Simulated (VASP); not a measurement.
# AlRh in VASP: work function with PBEsol

Aim: the work function of AlRh with PBEsol.

Program: VASP 6.6.1. These are calculated values, not measurements. Logs are shortened: lines on timing, memory, paths and dates and some standing lists are left out, and cuts for length are marked.

**1. Starting point**

The cell holds a slab with vacuum, 12 atoms: a = 2.972 Å, b = 4.203 Å, c = 24.507 Å, α = 90.00°, β = 90.00°, γ = 90.00°.

The cell was built by a generator and needn't be a form met in nature.

**2. Work function, PBEsol**

INCAR

```
SYSTEM = AlRh
PREC     = Accurate       ! precision mode
ENCUT    = 520            ! plane-wave cutoff, eV
EDIFF    = 1E-7           ! SCF threshold, eV
ISMEAR   = 1              ! smearing method
SIGMA    = 0.1            ! smearing width, eV
LREAL    = .False.        ! projectors in reciprocal space
LASPH    = .True.         ! aspherical terms in the spheres
NELM     = 80             ! most SCF steps
ALGO     = Fast           ! electronic algorithm
ISIF     = 2              ! what is computed and relaxed
LWAVE    = .False.        ! write WAVECAR
LCHARG   = .True.         ! write CHGCAR
LDIPOL   = .True.       
IDIPOL   = 3            
DIPOL    = 0.5 0.5 0.500
GGA      = PS             ! functional
LVHAR    = .True.       
LVACPOTAV= .True.       
KPAR     = 4
```

KPOINTS

```
Automatic mesh
0
Gamma
  13 9 1
  0 0 0
```

POSCAR

```
AlRh
1.0
    2.9717100000      0.0000000000      0.0000000000
    0.0000000000      4.2026325400      0.0000000000
    0.0000000000      0.0000000000     24.5066011800
Rh Al
6 6
Direct
    0.0000000000      0.0000000000      0.2856373200
    0.0000000000      0.5000000000      0.3713807600
    0.0000000000      0.0000000000      0.4571282800
    0.0000000000      0.5000000000      0.5428717200
    0.0000000000      0.0000000000      0.6286151500
    0.0000000000      0.5000000000      0.7143626800
    0.5000000000      0.5000000000      0.2856373200
    0.5000000000      0.0000000000      0.3713807600
    0.5000000000      0.5000000000      0.4571282800
    0.5000000000      0.0000000000      0.5428717200
    0.5000000000      0.5000000000      0.6286151500
    0.5000000000      0.0000000000      0.7143626800
```

Potentials or basis: VASP PAW PBE potentials, release 64 (Rh_pv, Al).

The run is started by

```sh
cat potpaw_PBE.64/Rh_pv/POTCAR potpaw_PBE.64/Al/POTCAR > POTCAR
mpirun -np 4 vasp_std > vasp.out
```

OUTCAR:

```text
SYSTEM = AlRh
   PREC = Accurate
   ENCUT = 520
   EDIFF = 1E-7
   ISMEAR = 1
   LREAL = .False.
   LASPH = .True.
   NELM = 80
   ISIF = 2
   GGA = PS

 ion  position               nearest neighbor table
   1  0.000  0.000  0.286-   8 2.57   8 2.57   7 2.57   7 2.57   7 2.57   7 2.57   2 2.97   2 2.97

   2  0.000  0.500  0.371-   7 2.57   7 2.57   8 2.57   8 2.57   8 2.57   8 2.57   9 2.57   9 2.57
                             1 2.97   1 2.97   3 2.97   3 2.97
   3  0.000  0.000  0.457-  10 2.57  10 2.57   9 2.57   9 2.57   9 2.57   9 2.57   8 2.57   8 2.57
                             4 2.97   4 2.97   2 2.97   2 2.97
   4  0.000  0.500  0.543-  11 2.57  11 2.57   9 2.57   9 2.57  10 2.57  10 2.57  10 2.57  10 2.57
                             5 2.97   5 2.97   3 2.97   3 2.97
   5  0.000  0.000  0.629-  10 2.57  10 2.57  11 2.57  11 2.57  11 2.57  11 2.57  12 2.57  12 2.57
                             4 2.97   4 2.97   6 2.97   6 2.97
   6  0.000  0.500  0.714-  12 2.57  12 2.57  12 2.57  12 2.57  11 2.57  11 2.57   5 2.97   5 2.97

   7  0.500  0.500  0.286-   2 2.57   2 2.57   1 2.57   1 2.57   1 2.57   1 2.57   8 2.97   8 2.97

   8  0.500  0.000  0.371-   1 2.57   1 2.57   2 2.57   2 2.57   2 2.57   2 2.57   3 2.57   3 2.57
                             7 2.97   7 2.97   9 2.97   9 2.97
   9  0.500  0.500  0.457-   4 2.57   4 2.57   3 2.57   3 2.57   3 2.57   3 2.57   2 2.57   2 2.57
                            10 2.97  10 2.97   8 2.97   8 2.97
  10  0.500  0.000  0.543-   5 2.57   5 2.57   3 2.57   3 2.57   4 2.57   4 2.57   4 2.57   4 2.57
                            11 2.97  11 2.97   9 2.97   9 2.97
  11  0.500  0.500  0.629-   4 2.57   4 2.57   5 2.57   5 2.57   5 2.57   5 2.57   6 2.57   6 2.57
                            10 2.97  10 2.97  12 2.97  12 2.97
  12  0.500  0.000  0.714-   6 2.57   6 2.57   6 2.57   6 2.57   5 2.57   5 2.57  11 2.97  11 2.97

  LATTYP: Found a simple orthorhombic cell.
 ALAT       =     2.9717100000
 B/A-ratio  =     1.4142135471
 C/A-ratio  =     8.2466328074

  Lattice vectors:

 A1 = (   2.9717100000,   0.0000000000,   0.0000000000)
 A2 = (   0.0000000000,   4.2026325400,   0.0000000000)
 A3 = (   0.0000000000,   0.0000000000,  24.5066011800)

Analysis of symmetry for initial positions (statically):
=====================================================================
 Subroutine PRICEL returns:
 Original cell was already a primitive cell.

 Routine SETGRP: Setting up the symmetry group for a
 simple orthorhombic supercell.

 Subroutine GETGRP returns: Found  8 space group operations
 (whereof  4 operations were pure point group operations)
 out of a pool of  8 trial point group operations.

The static configuration has the point symmetry C_2v.
 The point group associated with its full space group is D_2h.

Analysis of symmetry for dynamics (positions and initial velocities):
=====================================================================
 Subroutine PRICEL returns:
 Original cell was already a primitive cell.

 Routine SETGRP: Setting up the symmetry group for a
 simple orthorhombic supercell.

 Subroutine GETGRP returns: Found  8 space group operations
 (whereof  4 operations were pure point group operations)
 out of a pool of  8 trial point group operations.

The dynamic configuration has the point symmetry C_2v.
 The point group associated with its full space group is D_2h.

 Subroutine INISYM returns: Found  8 space group operations
 (whereof  4 operations are pure point group operations),
 and found     1 'primitive' translations

----------------------------------------------------------------------------------------

                                     Primitive cell

  volume of cell :     306.0631

  direct lattice vectors                    reciprocal lattice vectors
     2.971710000  0.000000000  0.000000000     0.336506590  0.000000000  0.000000000
     0.000000000  4.202632540  0.000000000     0.000000000  0.237946095  0.000000000
     0.000000000  0.000000000 24.506601180     0.000000000  0.000000000  0.040805332

  length of vectors
     2.971710000  4.202632540 24.506601180     0.336506590  0.237946095  0.040805332

  position of ions in fractional coordinates (direct lattice)
     0.000000000  0.000000000  0.285637320
     0.000000000  0.500000000  0.371380760
     0.000000000  0.000000000  0.457128280
[... 39 lines left out ...]

  Length of vectors
     0.025885122  0.026438455  0.040805332

  Shift w.r.t. Gamma in fractional coordinates (k-lattice)
     0.000000000  0.000000000  0.000000000

 Subroutine IBZKPT returns following result:
 ===========================================

 Found     35 irreducible k-points:

 Following reciprocal coordinates:
            Coordinates               Weight
  0.000000  0.000000  0.000000      1.000000
  0.076923  0.000000  0.000000      2.000000
  0.153846  0.000000  0.000000      2.000000
  0.230769  0.000000  0.000000      2.000000
  0.307692  0.000000  0.000000      2.000000
  0.384615  0.000000  0.000000      2.000000
[... 16 lines left out ...]
  0.076923  0.333333  0.000000      4.000000
  0.153846  0.333333  0.000000      4.000000
 [... further k-points ...]
   k-points           NKPTS =     35   k-points in BZ     NKDIM =     35   number of bands    NBANDS=     64
   number of dos      NEDOS =    301   number of ions     NIONS =     12
   total plane-waves  NPLWV = 147456
   dimension x,y,z NGX =    24 NGY =   32 NGZ =  192
   dimension x,y,z NGXF=    48 NGYF=   64 NGZF=  384
   ions per type =               6   6
   NGX,Y,Z   is equivalent  to a cutoff of  13.43, 12.66, 13.02 a.u.
   NGXF,Y,Z  is equivalent  to a cutoff of  26.85, 25.32, 26.05 a.u.
 SYSTEM =  AlRh
   PREC   = accura    normal or accurate (medium, high low for compatibility)
   ISTART =      0    job   : 0-new  1-cont  2-samecut
   ICHARG =      2    charge: 1-file 2-atom 10-const
   ISPIN  =      1    spin polarized calculation?
   LNONCOLLINEAR =      F non collinear calculations
   LSORBIT =      F    spin-orbit coupling
   LASPH  =      T    aspherical Exc in radial PAW
   ENCUT  =  520.0 eV  38.22 Ry    6.18 a.u.   5.53  7.81 45.57*2*pi/ulx,y,z
   NELM   =     80;   NELMIN=  2; NELMDL= -5     # of ELM steps
   EDIFF  = 0.1E-06   stopping-criterion for ELM
   LREAL  =      F    real-space projection
   EDIFFG = 0.1E-05   stopping-criterion for IOM
   NSW    =      0    number of steps for IOM
   IBRION =     -1    ionic relax: 0-MD 1-quasi-New 2-CG
   NFREE  =      0    steps in history (QN), initial steepest desc. (CG)
   ISIF   =      2    stress and relaxation
   ISYM   =      2    0-nonsym 1-usesym 2-fastsym
   POTIM  = 0.5000    time-step for ionic-motion
   TEBEG  =    0.0;   TEEND  =   0.0 temperature during run
   PSTRESS=    0.0 pullay stress
   NELECT =     108.0000    total number of electrons
   NUPDOWN=      -1.0000    fix difference up-down
   EMIN   =  10.00;   EMAX   =-10.00  energy-range for DOS
   EFERMI =   0.00;   METHOD = LEGACY
   ISMEAR =     1;   SIGMA  =   0.10  broadening in eV -4-tet -1-fermi 0-gaus
   EFERMI_NEDOS =   21; number of points for ismear=-14 and -15
   IALGO  =     68    algorithm
   IMIX   =      4    mixing-type and parameters
     AMIX     =   0.40;   BMIX     =  1.00
     AMIX_MAG =   1.60;   BMIX_MAG =  1.00
  volume/ion in A,a.u.               =      25.51       172.12
  Fermi-wavevector in a.u.,A,eV,Ry     =   1.156855  2.186140 18.208875  1.338315
  Thomas-Fermi vector in A             =   2.293472
   LORBIT       =      0    0 simple, 1 ext, 2 COOP (PROOUT), +10 PAW based schemes
   GGA     = PS    functional components
   LHFCALC =     F    Hartree Fock is set to
   AEXX    =    0.0000 exact exchange contribution
   IVDW    =     0    specifies the selected vdW correction
   LEPSILON=     F    determine dielectric tensor
   LRPA    =     F    only Hartree local field effects (RPA)
 non-spin polarized calculation
 RMM-DIIS sequential band-by-band and
 Methfessel and Paxton  Order N= 1 SIGMA  =   0.10
  energy-cutoff  :      520.00
  volume of cell :      306.06
 maximum number of plane-waves:      8339
 NGX is ok and might be reduce to    24
   NGX = 11   NGY = 15   NGZ = 91

 number of electron     107.9999957 magnetization

 dipolmoment           0.000000      0.000000      0.001172 electrons x Angstroem

 Free energy of the ion-electron system (eV)
  ---------------------------------------------------
  ext. energy  EPLUGINS =         0.00000000
  ---------------------------------------------------
  free energy    TOTEN  =       -83.10064759 eV

  energy without entropy =      -83.09855191  energy(sigma->0) =      -83.09994903

 E-fermi :   3.4400     XC(G=0):  -7.3958

 val. band max:        3.4395819702   @ k =   0.3077   0.2222   0.0000
 cond. band min:       3.4416293443   @ k =   0.0769   0.3333   0.0000
 fundamental gap:      0.0020473742
 Fermi energy:         3.4400476683

 k-point     1 :       0.0000    0.0000    0.0000
  band No.  band energies     occupation
      1     -43.2541      2.00000
      2     -43.2480      2.00000
      3     -43.1888      2.00000
      4     -43.1838      2.00000
      5     -43.1417      2.00000
      6     -43.1288      2.00000
[... 1597 lines left out ...]
     63       8.4272      0.00000
     64       8.5102      0.00000

 [... further k-points ...]

------------------------ aborting loop because EDIFF is reached ----------------------------------------

  FORCE on cell =-STRESS in cart. coord.  units (eV):
  Direction    XX          YY          ZZ          XY          YZ          ZX
  --------------------------------------------------------------------------------------
  -------------------------------------------------------------------------------------
  Total       -6.0623117     -4.7187196     -1.6432780      0.0000000      0.0000000      0.0000000
  in kB      -31.7349572    -24.7015283     -8.6022232      0.0000000      0.0000000      0.0000000
  external PRESSURE =     -21.6795695 kB  Pullay stress =       0.0000000 kB

 VOLUME and BASIS-vectors are now :
 -----------------------------------------------------------------------------
  energy-cutoff  :      520.00
  volume of cell :      306.06
      direct lattice vectors                 reciprocal lattice vectors
     2.971710000  0.000000000  0.000000000     0.336506590  0.000000000  0.000000000
     0.000000000  4.202632540  0.000000000     0.000000000  0.237946095  0.000000000
     0.000000000  0.000000000 24.506601180     0.000000000  0.000000000  0.040805332

 POSITION                                       TOTAL-FORCE (eV/Angst)
 -----------------------------------------------------------------------------------
      0.00000      0.00000      7.00000         0.000000      0.000000      0.974189
      0.00000      2.10132      9.10128         0.000000      0.000000      0.476586
      0.00000      0.00000     11.20266         0.000000      0.000000      0.019725
      0.00000      2.10132     13.30394         0.000000      0.000000     -0.019725
      0.00000      0.00000     15.40522         0.000000      0.000000     -0.476586
      0.00000      2.10132     17.50660         0.000000      0.000000     -0.974189
      1.48585      2.10132      7.00000         0.000000      0.000000     -0.653705
      1.48585      0.00000      9.10128         0.000000      0.000000     -0.727979
      1.48585      2.10132     11.20266         0.000000      0.000000     -0.112032
      1.48585      0.00000     13.30394         0.000000      0.000000      0.112032
      1.48585      2.10132     15.40522         0.000000      0.000000      0.727979
      1.48585      0.00000     17.50660         0.000000      0.000000      0.653705
 -----------------------------------------------------------------------------------
    total drift:                                0.000000      0.000000      0.256516

  FREE ENERGIE OF THE ION-ELECTRON SYSTEM (eV)
  ---------------------------------------------------
  free  energy   TOTEN  =       -83.1006475898 eV

  energy  without entropy=      -83.0985519056  energy(sigma->0) =      -83.09994903

 vacuum level on the upper side and lower side of the slab         8.481         8.464
```

Wall time 3 min (4 MPI ranks of Intel Xeon 6975P-C (Granite Rapids), shared host); peak memory 0.71 GiB.

What came out:

```yaml
Free_energy: -83.1006 eV
Largest_force: 0.974 eV/Å
Band_gap_on_the_k_mesh: none (metal or under the smearing width)
Work_function_of_the_upper_face: 5.04 eV
Work_function_of_the_lower_face: 5.02 eV
```

Forces on the atoms (eV/Å):
```
Rh   0.000  0.000  0.974
Rh   0.000  0.000  0.477
Rh   0.000  0.000  0.020
Rh   0.000  0.000 -0.020
Rh   0.000  0.000 -0.477
Rh   0.000  0.000 -0.974
Al   0.000  0.000 -0.654
Al   0.000  0.000 -0.728
Al   0.000  0.000 -0.112
Al   0.000  0.000  0.112
Al   0.000  0.000  0.728
Al   0.000  0.000  0.654
```

Caveat: the PAW data sets were made with another functional, which shifts forces and pressure a little.
